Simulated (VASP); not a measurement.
Computed with PBEsol GGA, VASP's PBE PAW potentials (set 64) (plane waves; VASP 6.6.1). For the alloy's cell: Numerical set-up: 400 eV cut-off, 4×4×7 Γ-centred mesh, tetrahedra with Blöchl corrections, potentials Cd Se S.

```tsv
end member	E (eV/atom)	V (Å³/atom)	gap (eV)
CdS (zinc blende)	-3.4060	24.72	1.01
CdSe (zinc blende)	-3.0875	28.09	0.48
```

An ordered cell with a fraction 0.50 of the second end member relaxes to

```cif
data_Cd4S2Se2
_chemical_formula_sum 'Cd4 Se2 S2'
_space_group_name_H-M_alt 'P 1'
_space_group_IT_number 1
_cell_length_a 8.42047
_cell_length_b 8.41474
_cell_length_c 4.20975
_cell_angle_alpha 59.981
_cell_angle_beta 60.004
_cell_angle_gamma 60.046
loop_
_space_group_symop_operation_xyz
  'x, y, z'
loop_
_atom_site_label
_atom_site_type_symbol
_atom_site_fract_x
_atom_site_fract_y
_atom_site_fract_z
_atom_site_occupancy
Cd1 Cd 0.98913 0.00363 0.00723 1
Cd2 Cd 0.98913 0.50363 0.00723 1
Cd3 Cd 0.51055 0.99652 0.99292 1
Cd4 Cd 0.51055 0.49652 0.99292 1
Se1 Se 0.12770 0.12407 0.24824 1
Se2 Se 0.12770 0.62407 0.24824 1
S1 S 0.62262 0.12578 0.25161 1
S2 S 0.62262 0.62578 0.25161 1
```

Problem. Estimate the mixing energy, the deviation from a linear volume and the gap.

Solution. Its energy is -3.2389 eV/atom, so the mixing energy is 8 meV/atom. The volume of 26.37 Å³/atom lies -0.1 % from the linear mean. The cell is gapped, 0.60 eV.
